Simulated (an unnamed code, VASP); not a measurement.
## SnS2 (1T-SnS2 monolayer): VASP beside the unnamed code

Aim: how closely do two programs agree when they are given the same cell, functional and k mesh?

Main program and level: unnamed code; plane waves, with VASP 6.6.1 beside it; band structure at PBE with D3(BJ), spin-orbit coupling, single point at PBE with D3(BJ) and band structure at PBE with D3(BJ).

## (1) Set-up

The cell holds 3 atoms: 1 Sn and 2 S. Its edges and angles: a = 3.661 Å, b = 3.661 Å, c = 22.000 Å, α = 90.0°, β = 90.0°, γ = 120.0°. Vacuum lies along c.

## (2) the unnamed code: band structure, PBE with D3(BJ), spin-orbit coupling

The unnamed code runs on its fully relativistic PAW (standard-fr) files.

The same path points are solved in both programs, so levels can be compared one by one.

The input, input.yaml:

```yaml
crystal:
  lattice:
    - [3.6605172481, 0.0, 0.0]
    - [-1.830258624, 3.1701009278, 0.0]
    - [0.0, 0.0, 22.0]
  atoms:
    - { symbol: Sn, position: [0.0, 0.0, 0.5] }
    - { symbol: S, position: [0.3333333333, 0.6666666667, 0.432520817] }
    - { symbol: S, position: [0.6666666667, 0.3333333333, 0.567479183] }
hamiltonian:
  xc: pbe
  pseudopotentials: { kind: paw_fr }
  dispersion: d3bj
magnetization:
  noncollinear: true
  spin_orbit: true
kpoints:
  mp_grid: { grid: [9, 9, 1] }
  band_path:
    path:
      - [0.0, 0.0, 0.0]
      - [0.03846, 0.0, 0.0]
      - [0.07692, 0.0, 0.0]
      - [0.15385, 0.0, 0.0]
      - [0.19231, 0.0, 0.0]
      - [0.26923, 0.0, 0.0]
      - [0.30769, 0.0, 0.0]
      - [0.34615, 0.0, 0.0]
      - [0.42308, 0.0, 0.0]
      - [0.46154, 0.0, 0.0]
      - [0.5, 0.0, 0.0]
      - [0.48718, 0.02564, 0.0]
      - [0.47436, 0.05128, 0.0]
      - [0.44872, 0.10256, 0.0]
      - [0.4359, 0.12821, 0.0]
      - [0.41026, 0.17949, 0.0]
      - [0.39744, 0.20513, 0.0]
      - [0.37179, 0.25641, 0.0]
      - [0.35897, 0.28205, 0.0]
      - [0.34615, 0.30769, 0.0]
      - [0.33333, 0.33333, 0.0]
      - [0.30769, 0.30769, 0.0]
      - [0.25641, 0.25641, 0.0]
      - [0.23077, 0.23077, 0.0]
      - [0.20513, 0.20513, 0.0]
      - [0.15385, 0.15385, 0.0]
      - [0.12821, 0.12821, 0.0]
      - [0.07692, 0.07692, 0.0]
      - [0.05128, 0.05128, 0.0]
      - [0.0, 0.0, 0.0]
    npoints: 1
scf:
  occupations: { method: gaussian, width: 0.03 }
  n_extra_bands: 14
efield:
  axis: 3
  dipole_correction: true
  ramp_width: 0.04
output:
  forces: true
  eigenvalues: true
```

On the command line:

```console
> dft run input.yaml --threads 4 --pin off --max-ram 9216MiB --backend cpu --events-out ev --progress --plain --runs-dir out
```

Numbers of over 12 decimals in the logs are rounded to 6 here.

Output:

```text
scf.n_extra_bands = 14 over 26 filled bands (N_el = 26.0): the run solves 40 bands
Engine: dft, aarch64-unknown-linux-gnu
Pseudopotentials: kind: paw_fr
Pseudopotential: Sn, paw_fr, valence charge 14, recommended cutoff 420 eV (normal), Sn.paw#standard-fr
Pseudopotential: S, paw_fr, valence charge 6, recommended cutoff 420 eV (normal), S.paw#standard-fr
Functional definition: PBE
  parameter kappa = 0.804
  parameter beta = 0.066725
  exchange = pbe_x(kappa = kappa, mu = beta*pi^2/3)
  correlation = pbe_c(beta = beta)
non-collinear run that drives no moment, with spin-orbit: no starting moment large enough to seed its density (crystal.atoms[].spin), no starting occupations that ask for one, no magnetisation constraint and no magnetic field, so the semilocal B_xc is pinned to zero
Crystal: 3 atoms, lattice volume = 255.293 Å³
Basis set: ecut = 420 eV, 4933 PW (Γ), exchange–correlation on 50×50×300 points (8 copies of the dense FFT grid, shifted against one another)
Bands: 40, of which v1, the nominal top of the filled ones, is band 26 counted from 1 (25 counted from 0)
Symmetry: 6 space group operations + 6 with time reversal
k-points: 12 of 81 (time reversal used)
Projection manifold: j_resolved (fully-relativistic pseudo-atomic orbitals)
Non-local potential: Sn, projectors of the file, l = 0: 2, l = 1: 4, l = 2: 4, l = 3: 4
Non-local potential: S, projectors of the file, l = 0: 2, l = 1: 4, l = 2: 4
PAW form: soft (Blöchl's): semilocal exchange-correlation on the pseudo side does not see the compensation charge
PAW one-centre angular grid: Sn, 590 points (default); XC on 64 Gauss nodes
PAW one-centre angular grid: S, 110 points (default); XC on 64 Gauss nodes
Initial density: superposition of atomic densities (neutral atoms: chi_scale 0, normalization atom)
Initial wavefunctions: pseudopotential atomic-orbital guess
Functional: x = pbe(κ = 0.804, μ = 0.219515), c = pbe(β = 0.066725)
SCF iter   1: F=—  HF=-7832.826877 eV  |F-HF|=—  |Δ(HF+E_count)|=         —  Δρ=2.20e-2  dr2=1.78e0  dr2_m=0.00e0 (ungated)  ethr=3.10e-3  |M|=0.00e0 ∫|m|=0.00e0 μB  |m|>n=0.0e0 m-floor=0.0e0 τ_xc=0.0e0  β_m=0.30  p=0.000 e·Å  D=1.88e-14 V/Å  ΔV_dip=-0.00 eV  dr2_dipole=4.23e-8  V_vac-E_F(+/−)=6.47/6.47 eV  ⟨swp⟩=11.8  Hψ=3247  notcnv=0  defer=35
efield: sawtooth ramp at fractional position 0.9800 (placed from the atoms, in the widest stretch of the axis that holds none; the zero of the levels goes with the place), width 0.0400; the density the first Hamiltonian is built on has a dipole p = 0.000 e·Å; the dipole correction subtracts the counter field D = 1.88e-14 V/Å, which shifts the + side's vacuum level by -0.00 eV against the − side's; the planar-averaged density in the ramp window peaks in size at 3.5e-8 e/Å³
preconditioner: auto → none  [insulator: Δε(μ)=2.112 eV  Ē_g=16.859 eV  σ=0.030 eV  W_gap=1.00  n_scr=12 (ndim 8)  ℏωp=11.9 eV  f_vac=0.692  D(μ)=0.00/eV (n_scr^D=0)  ε∞_Penn≈1.5]
SCF iter   2: F=—  HF=-7832.360365 eV  |F-HF|=—  |Δ(HF+E_count)|=   4.67e-1  Δρ=1.18e-2  dr2=2.98e-1  dr2_m=0.00e0 (ungated)  ethr=3.10e-3  |M|=0.00e0 ∫|m|=0.00e0 μB  |m|>n=0.0e0 m-floor=0.0e0 τ_xc=0.0e0  β_m=0.37  p=0.000 e·Å  D=7.34e-5 V/Å  ΔV_dip=-0.00 eV  dr2_dipole=2.04e-7  V_vac-E_F(+/−)=6.37/6.37 eV  ⟨swp⟩=3.2  Hψ=856  notcnv=0  defer=100
SCF iter   3: F=—  HF=-7832.314653 eV  |F-HF|=—  |Δ(HF+E_count)|=   4.57e-2  Δρ=5.91e-3  dr2=5.36e-2  dr2_m=0.00e0 (ungated)  ethr=1.14e-3  |M|=0.00e0 ∫|m|=0.00e0 μB  |m|>n=0.0e0 m-floor=0.0e0 τ_xc=0.0e0  β_m=0.42  p=-0.000 e·Å  D=-2.14e-4 V/Å  ΔV_dip=0.00 eV  dr2_dipole=2.27e-6  V_vac-E_F(+/−)=5.92/5.92 eV  ⟨swp⟩=2.3  Hψ=577  notcnv=0  defer=100
SCF iter   4: F=—  HF=-7832.314287 eV  |F-HF|=—  |Δ(HF+E_count)|=   3.66e-4  Δρ=2.38e-3  dr2=7.68e-3  dr2_m=0.00e0 (ungated)  ethr=2.06e-4  |M|=0.00e0 ∫|m|=0.00e0 μB  |m|>n=0.0e0 m-floor=0.0e0 τ_xc=0.0e0  β_m=0.52  p=0.001 e·Å  D=6.74e-4 V/Å  ΔV_dip=-0.01 eV  dr2_dipole=2.35e-5  V_vac-E_F(+/−)=5.96/5.97 eV  ⟨swp⟩=2.4  Hψ=584  notcnv=0  defer=100
SCF iter   5: F=—  HF=-7832.315387 eV  |F-HF|=—  |Δ(HF+E_count)|=   1.10e-3  Δρ=4.44e-4  dr2=3.73e-3  dr2_m=0.00e0 (ungated)  ethr=2.95e-5  |M|=0.00e0 ∫|m|=0.00e0 μB  |m|>n=0.0e0 m-floor=0.0e0 τ_xc=0.0e0  β_m=0.35  p=-0.006 e·Å  D=-4.11e-3 V/Å  ΔV_dip=0.09 eV  dr2_dipole=8.63e-4  V_vac-E_F(+/−)=5.98/5.89 eV  ⟨swp⟩=2.4  Hψ=682  notcnv=0  defer=100
SCF iter   6: F=—  HF=-7832.314874 eV  |F-HF|=—  |Δ(HF+E_count)|=   5.13e-4  Δρ=2.11e-4  dr2=8.12e-5  dr2_m=0.00e0 (ungated)  ethr=1.44e-5  |M|=0.00e0 ∫|m|=0.00e0 μB  |m|>n=0.0e0 m-floor=0.0e0 τ_xc=0.0e0  β_m=0.50  p=0.001 e·Å  D=3.64e-4 V/Å  ΔV_dip=-0.01 eV  dr2_dipole=5.70e-6  V_vac-E_F(+/−)=5.94/5.94 eV  ⟨swp⟩=2.0  Hψ=486  notcnv=0  defer=100
SCF iter   7: F=—  HF=-7832.314876 eV  |F-HF|=—  |Δ(HF+E_count)|=   1.79e-6  Δρ=7.16e-5  dr2=1.28e-5  dr2_m=0.00e0 (ungated)  ethr=3.12e-7  |M|=0.00e0 ∫|m|=0.00e0 μB  |m|>n=0.0e0 m-floor=0.0e0 τ_xc=0.0e0  β_m=0.49  p=0.000 e·Å  D=7.09e-5 V/Å  ΔV_dip=-0.00 eV  dr2_dipole=2.06e-7  V_vac-E_F(+/−)=5.94/5.94 eV  ⟨swp⟩=2.0  Hψ=774  notcnv=0  defer=100
SCF iter   8: F=—  HF=-7832.314878 eV  |F-HF|=—  |Δ(HF+E_count)|=   2.12e-6  Δρ=2.77e-5  dr2=1.73e-6  dr2_m=0.00e0 (ungated)  ethr=4.94e-8  |M|=0.00e0 ∫|m|=0.00e0 μB  |m|>n=0.0e0 m-floor=0.0e0 τ_xc=0.0e0  β_m=0.75  p=0.000 e·Å  D=1.14e-5 V/Å  ΔV_dip=-0.00 eV  dr2_dipole=8.18e-9  V_vac-E_F(+/−)=5.94/5.94 eV  ⟨swp⟩=2.3  Hψ=570  notcnv=0  defer=100
SCF iter   9: F=-7832.314878 eV  HF=-7832.314878 eV  |F-HF|=1.41e-8  |Δ(HF+E_count)|=   1.59e-8  Δρ=3.21e-6  dr2=2.78e-8  dr2_m=0.00e0 (ungated)  ethr=3.85e-10  |M|=0.00e0 ∫|m|=0.00e0 μB  |m|>n=0.0e0 m-floor=0.0e0 τ_xc=0.0e0  p=0.000 e·Å  D=8.97e-6 V/Å  ΔV_dip=-0.00 eV  dr2_dipole=5.54e-10  V_vac-E_F(+/−)=5.94/5.94 eV  ⟨swp⟩=17.2  Hψ=3574  notcnv=0
SCF 1 converged in 9 iterations: F = -7832.314878 eV  dr2 = 2.78e-8
  greatest PAW one-centre occupation: 0.993 electrons in one spin orbital (limit 2), on the Sn atom at site 0 (counted from 0), in its partial waves of l = 2
NSCF: frozen V_eff on 30 k-points
efield: sawtooth ramp at fractional position 0.9800 (kept from the solve that this one continues, or follows in the run), width 0.0400; the density the first Hamiltonian is built on has a dipole p = 0.000 e·Å; the dipole correction subtracts the counter field D = 8.97e-6 V/Å, which shifts the + side's vacuum level by -0.00 eV against the − side's; the planar-averaged density in the ramp window peaks in size at 7.0e-8 e/Å³
SCF converged after 9 iterations
Magnetization: |M| = 0.0000 μB,  M = (+0.0000, +0.0000, +0.0000) μB
Absolute magnetization: 0.0000 μB (∫|m|)
  site 0: m = (+0.0000, +0.0000, +0.0000) μB, |m| = 0.0000 μB  (R = 1.07 Å)
  site 1: m = (+0.0000, +0.0000, +0.0000) μB, |m| = 0.0000 μB  (R = 1.07 Å)
  site 2: m = (+0.0000, +0.0000, +0.0000) μB, |m| = 0.0000 μB  (R = 1.07 Å)
Free energy (F): -7832.314878 eV
Harris-Foulkes:  -7832.314878 eV  (|F-HF|=1.41e-8)
Internal energy: -7832.314878 eV  (E = F + TS)
E sigma→0 (E₀):  -7832.314878 eV
Fermi energy:    -2.452510 eV
Dipole field:    D = -0.000019 V/Å  (p = -0.000027 e·Å, saw-weighted, corrected)
Work function:   Φ+ = 5.9401 eV   Φ− = 5.9397 eV
Levels:          The Fermi level and band energies are counted from a zero that moves with the ramp; work functions are not
--- Per-component energies (eV) ---
  E_band       = -367.912685
  E_kinetic    = 400.172399
  E_local      = -14151.173252  (includes V_loc(G=0)·N_el)
  E_nonlocal   = 27.153628
  E_hartree    = 6999.713024
  E_xc         = -574.641849
  E_vxc        = -268.370788  (∫ρ·V_xc dr)
  E_paw        = -5345.537358  (= ΣΔE_a)
  E_vpaw       = -375.124232  (= ΣTr[D̂ρ^β])
  E_aug_tail   = 0.000003  (compensation charges beyond the density's cutoff)
  E_efield     = 0.000000  (sawtooth field / dipole correction)
  E_vefield    = 0.000000  (∫n·V_field dr)
  E_ewald      = 4812.696469
  E_disp       = -0.697941  (pairwise vdW)
  E_smearing   = -0.000000  (= −TS)
  E_closure    = -0.000000  (closes the sum)
  Σ components = -7832.314878   (vs F -7832.314878, Δ=0.00e0)
--- Forces (eV/Å), atoms counted from 1 ---
  atom   1  Sn    -0.00000000     0.00000000    -0.00005750
  atom   2  S      0.00000000     0.00000000    -0.00589813
  atom   3  S      0.00000000    -0.00000000     0.00597780
  max |Σ_I F_I| component: 2.22e-5 eV/Å
--- Band table (eV; the first three rows and the last of 12) ---
  k-point 0: bands = [... 22 lower, -3.3807, -3.3807, -3.3344, -3.3344, -0.8196, -0.8196, 0.5587, 0.5587, ... 10 higher]
  k-point 1: bands = [... 22 lower, -3.8577, -3.8577, -3.2717, -3.2717, -0.3903, -0.3903, 1.1430, 1.1430, ... 10 higher]
  k-point 2: bands = [... 22 lower, -3.9349, -3.9349, -3.3111, -3.3111, -0.5064, -0.5064, 1.5683, 1.5683, ... 10 higher]
  k-point 11: bands = [... 22 lower, -3.9362, -3.9361, -3.9256, -3.9255, -0.6067, -0.6067, 2.7249, 2.7250, ... 10 higher]
```

Elapsed: 18 s, on 4 threads of Arm Neoverse V2, shared host; peak memory 1.1 GiB.

The column dr2 measures how far the density is from self-consistency, as an energy; F and HF (Harris–Foulkes) agree once it is small.

## (3) VASP: band structure, PBE with D3(BJ), spin-orbit coupling

The same cell, functional, mesh and smearing now go to VASP, with its own data sets and cutoff.

Lines of VASP's logs that name or quote its potential files are left out.

The input, INCAR:

```
SYSTEM = SnS2
PREC = Normal
ENCUT = 350
EDIFF = 1E-06
NELM = 120
ISMEAR = 0
SIGMA = 0.03
LREAL = .FALSE.
ALGO = Fast
GGA = PE
IVDW = 12
LNONCOLLINEAR = .TRUE.
MAGMOM = 0 0 0 0 0 0 0 0 0
NBANDS = 28
GGA_COMPAT = .FALSE.
LASPH = .TRUE.
LSORBIT = .TRUE.
LWAVE = .FALSE.
LCHARG = .FALSE.
KPAR = 4
IDIPOL = 3
LDIPOL = .TRUE.
DIPOL = 0.5 0.5 0.5
```

The input, POSCAR:

```
SnS2
1.0
    3.6605172481      0.0000000000      0.0000000000
   -1.8302586240      3.1701009278      0.0000000000
    0.0000000000      0.0000000000     22.0000000000
Sn S
1 2
Direct
    0.0000000000      0.0000000000      0.5000000000
    0.3333333333      0.6666666667      0.4325208170
    0.6666666667      0.3333333333      0.5674791830
```

The input, KPOINTS:

```
Automatic mesh
0
Gamma
9 9 1
0 0 0
```

The input, KPOINTS_OPT:

```
Line mode
14
Line-mode
Reciprocal
  0.00000000   0.00000000   0.00000000 GAMMA
  0.50000000   0.00000000   0.00000000 M

  0.50000000   0.00000000   0.00000000 M
  0.33333333   0.33333333   0.00000000 K

  0.33333333   0.33333333   0.00000000 K
  0.00000000   0.00000000   0.00000000 GAMMA
```

Potentials, in the order of the species: Sn and S (PBE family, release 64).

On the command line:

```console
> mpirun -np 4 vasp_ncl
```

Output:

```text
[banner, memory and clock lines left out]
running    4 mpi-ranks, on    1 nodes
 distrk:  each k-point on    1 cores,    4 groups
 distr:  one band on    1 cores,    1 groups

 POSCAR found type information on POSCAR SnS
 POSCAR found :  2 types and       3 ions
 LDA part: xc-table for (Slater+PW92), standard interpolation
 POSCAR, INCAR and KPOINTS ok, starting setup
 FFT: planning ... GRIDC
 FFT: planning ... GRID_SOFT
 FFT: planning ... GRID
 WAVECAR not read
 entering main loop
       N       E                     dE             d eps       ncg     rms          rms(c)
DAV:   1     0.105706400360E+03    0.10571E+03   -0.39192E+03   688   0.585E+02
DAV:   2     0.229252681056E+01   -0.10341E+03   -0.97588E+02  1084   0.140E+02
DAV:   3    -0.133370523696E+02   -0.15630E+02   -0.15435E+02   844   0.611E+01
DAV:   4    -0.138242639744E+02   -0.48721E+00   -0.48492E+00   928   0.136E+01
DAV:   5    -0.138368043033E+02   -0.12540E-01   -0.12531E-01   892   0.224E+00    0.835E+00
RMM:   6    -0.133326804776E+02    0.50412E+00   -0.63253E-01   731   0.368E+00    0.566E+00
RMM:   7    -0.132922607292E+02    0.40420E-01   -0.52760E-01   756   0.354E+00    0.143E+00
RMM:   8    -0.132691054816E+02    0.23155E-01   -0.54795E-02   776   0.149E+00    0.655E-01
RMM:   9    -0.132684050180E+02    0.70046E-03   -0.12063E-02   843   0.715E-01    0.156E-01
RMM:  10    -0.132681400642E+02    0.26495E-03   -0.18242E-03   849   0.294E-01    0.549E-02
RMM:  11    -0.132682602488E+02   -0.12018E-03   -0.71659E-04   890   0.166E-01    0.272E-02
RMM:  12    -0.132682710497E+02   -0.10801E-04   -0.12315E-04   864   0.789E-02    0.275E-02
RMM:  13    -0.132683021728E+02   -0.31123E-04   -0.36524E-05   895   0.409E-02    0.522E-03
RMM:  14    -0.132683220119E+02   -0.19839E-04   -0.10349E-05   918   0.203E-02    0.404E-03
RMM:  15    -0.132683615918E+02   -0.39580E-04   -0.37880E-06   801   0.104E-02    0.205E-03
RMM:  16    -0.132683890788E+02   -0.27487E-04   -0.17603E-06   781   0.636E-03    0.167E-03
RMM:  17    -0.132684197022E+02   -0.30623E-04   -0.21733E-06   792   0.528E-03    0.155E-03
RMM:  18    -0.132684263684E+02   -0.66661E-05   -0.49497E-07   720   0.289E-03    0.359E-04
RMM:  19    -0.132684280101E+02   -0.16418E-05   -0.16507E-07   589   0.178E-03    0.332E-04
RMM:  20    -0.132684294286E+02   -0.14185E-05   -0.62296E-08   550   0.127E-03    0.444E-04
RMM:  21    -0.132684297991E+02   -0.37049E-06   -0.13894E-08   405   0.891E-04
   1 F= -.13966314E+02 E0= -.13966314E+02  d E =-.867117E-15  mag=    -0.0000     0.0000     0.0000
 Start KPOINTS_OPT (optional k-point list driver)
k-point batch [1-12\42]
       N       E                     dE             ncg
DAV:   1    -0.303827207843E+03   -0.20515E+04      696
DAV:   2    -0.142628871803E+04   -0.11225E+04     1080
DAV:   3    -0.161858359881E+04   -0.19229E+03      856
DAV:   4    -0.162467000099E+04   -0.60864E+01      992
DAV:   5    -0.162483116122E+04   -0.16116E+00      916
DAV:   6    -0.162483661974E+04   -0.54585E-02      956
DAV:   7    -0.162483684405E+04   -0.22431E-03      984
DAV:   8    -0.162483685150E+04   -0.74534E-05      828
DAV:   9    -0.162483685196E+04   -0.45597E-06      736
[...]
k-point batch [37-42\42]
       N       E                     dE             ncg
DAV:   1     0.184153758099E+04   -0.40021E+03      352
DAV:   2     0.131802901350E+04   -0.52351E+03      492
DAV:   3     0.121848521224E+04   -0.99544E+02      432
DAV:   4     0.121505629296E+04   -0.34289E+01      512
DAV:   5     0.121495882804E+04   -0.97465E-01      428
DAV:   6     0.121495521950E+04   -0.36085E-02      492
DAV:   7     0.121495510339E+04   -0.11610E-03      444
DAV:   8     0.121495509668E+04   -0.67090E-05      428
DAV:   9     0.121495509627E+04   -0.41551E-06      356
```

(Continued in part 2 of 2.)

[Lines on the potential files, build, host, timing and source positions are cut from VASP's logs without a mark.]

[Logs are printed without paths, hosts, clocks, repeated set-up lines and the standing remarks that a program may print on its own settings, such as how far it seeks lower states.]

[Hosts, paths, dates, database ids (printed as entryN), source tags and the programs' standing remarks are cut or masked in the printed files.]
